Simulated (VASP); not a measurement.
Computed with rev-vdW-DF2, VASP's PBE PAW potentials (set 64) (plane waves; VASP).

The input files of a VASP run:

POSCAR:
```
TiSe2
1
    1.7610698367    -3.0502625022     0.0000000000
    1.7610698367     3.0502625022     0.0000000000
    0.0000000000    -0.0000000000     5.9908883662
Ti Se
1 2
Direct
  1.0000000000   1.0000000000   0.0000000000
  0.3333330000   0.6666670000   0.2580639667
  0.6666670000   0.3333330000   0.7419360333
```

KPOINTS:
```
Automatic mesh
0
Gamma
9 9 5
0 0 0
```

**INCAR**
```
ISIF  =  3   ! ions, shape and volume
ENCUT  =  520   ! plane-wave cut-off (eV)
EDIFFG  =  -0.02
LCHARG  =  .FALSE.
PREC  =  Accurate
PARAM1  =  0.1234568
GGA  =  MK
EDIFF  =  1E-6
LMAXMIX  =  4   ! l cut-off of mixed one-centre charges
LUSE_VDW  =  .TRUE.
NSW  =  60   ! most ionic steps
LASPH  =  .TRUE.
LWAVE  =  .FALSE.
NELM  =  100   ! most electronic steps
AGGAC  =  0.0
SIGMA  =  0.1
ZAB_VDW  =  -1.8867
PARAM2  =  0.7114
SYSTEM  =  TiSe2
LREAL  =  .FALSE.
ISMEAR  =  1   ! Methfessel-Paxton
IBRION  =  2   ! conjugate gradients
ALGO  =  Normal
```

POTCAR, in this order: Ti_sv Se (PBE.64 set). Program: vasp_std.

Output

OSZICAR:
```
       N       E                     dE             d eps       ncg     rms          rms(c)
DAV:   1     0.201978598694E+03    0.20198E+03   -0.11634E+04  1600   0.146E+03
DAV:   2     0.496415342355E+01   -0.19701E+03   -0.19544E+03  1744   0.367E+02
DAV:   3    -0.153976847010E+02   -0.20362E+02   -0.19848E+02  2472   0.104E+02
DAV:   4    -0.160034975151E+02   -0.60581E+00   -0.60558E+00  1984   0.183E+01
DAV:   5    -0.160301343292E+02   -0.26637E-01   -0.26635E-01  2568   0.319E+00    0.125E+01
DAV:   6    -0.148468900702E+02    0.11832E+01   -0.49942E+01  2224   0.493E+01    0.121E+01
DAV:   7    -0.133183177540E+02    0.15286E+01   -0.33925E+01  2280   0.373E+01    0.505E+00
DAV:   8    -0.130355078223E+02    0.28281E+00   -0.41251E+00  1992   0.148E+01    0.197E+00
DAV:   9    -0.129943220173E+02    0.41186E-01   -0.32679E-01  1960   0.432E+00    0.556E-01
DAV:  10    -0.129937004967E+02    0.62152E-03   -0.39445E-02  2088   0.149E+00    0.232E-01
DAV:  11    -0.129940122936E+02   -0.31180E-03   -0.15467E-02  2176   0.813E-01    0.171E-01
DAV:  12    -0.129934925330E+02    0.51976E-03   -0.28901E-03  2168   0.360E-01    0.426E-02
DAV:  13    -0.129934853819E+02    0.71511E-05   -0.63056E-05  2000   0.567E-02    0.233E-02
DAV:  14    -0.129934766328E+02    0.87491E-05   -0.54250E-05  2304   0.449E-02    0.431E-03
DAV:  15    -0.129934765786E+02    0.54199E-07   -0.21791E-06  1048   0.981E-03
   1 F= -.12993477E+02 E0= -.12993356E+02  d E =-.129935E+02
```

File OUTCAR:
```
------------------------ aborting loop because EDIFF is reached ----------------------------------------
  FORCE on cell =-STRESS in cart. coord.  units (eV):
  Direction    XX          YY          ZZ          XY          YZ          ZX
  --------------------------------------------------------------------------------------
  Total       -0.0119738     -0.0119738     -0.0177911      0.0000000      0.0000000      0.0000000
  in kB       -0.2980617     -0.2980617     -0.4428719      0.0000000      0.0000000      0.0000000
  external PRESSURE =      -0.3463318 kB  Pullay stress =       0.0000000 kB
  volume of cell :       64.36
      direct lattice vectors                 reciprocal lattice vectors
     1.761069837 -3.050262502  0.000000000     0.283918326 -0.163920318  0.000000000
     1.761069837  3.050262502  0.000000000     0.283918326  0.163920318  0.000000000
     0.000000000  0.000000000  5.990888366     0.000000000  0.000000000  0.166920153
  FREE ENERGIE OF THE ION-ELECTRON SYSTEM (eV)
  ---------------------------------------------------
  free  energy   TOTEN  =       -12.9934765786 eV

  energy  without entropy=      -12.9931159031  energy(sigma->0) =      -12.99335635

 reached required accuracy - stopping structural energy minimisation
```
(Selected blocks of OUTCAR.)

The compound is TiSe2 in the 1T layered structure. It was relaxed first. The start is the result of an earlier pass.
